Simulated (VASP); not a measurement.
A VASP calculation is set up with these files.

POSCAR:
```
SnS2
1
    1.8359460514    -3.1799521219     0.0000000000
    1.8359460514     3.1799521219     0.0000000000
    0.0000000000     0.0000000000     6.2185826746
Sn S
1 2
Direct
  0.0000000000   0.0000000000   0.0000000000
  0.3333330000   0.6666670000   0.2350064284
  0.6666670000   0.3333330000   0.7649935716
```

**INCAR**
```
SYSTEM = SnS2
PREC = Accurate
ENCUT = 480
EDIFF = 1E-7
NELM = 100
ALGO = Normal
LREAL = .FALSE.
LASPH = .TRUE.
ISMEAR = 0
SIGMA = 0.05
METAGGA = R2SCAN
LMIXTAU = .TRUE.
LMAXMIX = 4
LWAVE = .FALSE.
LCHARG = .FALSE.
ISIF = 3
IBRION = 2
NSW = 40
EDIFFG = -0.01
PSTRESS = 10
```

KPOINTS:
```
kpoints
0
gamma
 6 6 4
0 0 0
```

POTCAR, in this order: Sn_d S (PBE.64 set). Program: vasp_std.

Task: Translate this r2SCAN calculation to the unnamed code.

Result: One equivalent input (not run):
Unnamed-code input:
```yaml
crystal:
  lattice:
    - [1.8359461, -3.1799521, 0.0000000]
    - [1.8359461, 3.1799521, 0.0000000]
    - [0.0000000, 0.0000000, 6.2185827]
  atoms:
    - { symbol: Sn, position: [0.0000000, 0.0000000, 0.0000000] }
    - { symbol: S, position: [0.3333330, 0.6666670, 0.2350064] }
    - { symbol: S, position: [0.6666670, 0.3333330, 0.7649936] }
kpoints:
  mp_grid: { grid: [6, 6, 4] }
hamiltonian:
  xc: r2scan
  pseudopotentials: { kind: paw }
scf:
  occupations: { method: gaussian, width: 0.05 }
  max_iter: 100
relax:
  max_steps: 40
  f_tol: 0.01
  cell: { p_target: 1 }
output: { forces: true, stress: true, eigenvalues: true }
```
What does not carry over: each code has its own PAW files, so the cut-off isn't converted (ENCUT is set for VASP's; basis.ecutwfc is left out, and the unnamed code then takes the one that its files recommend); the unnamed code stops its SCF on the density residual and VASP on the energy change (EDIFF).

The compound is SnS2 in the 1T layered structure. This run relaxes it under an external pressure of 1 GPa. Symmetry was kept, so distortions that lower it aren't found.
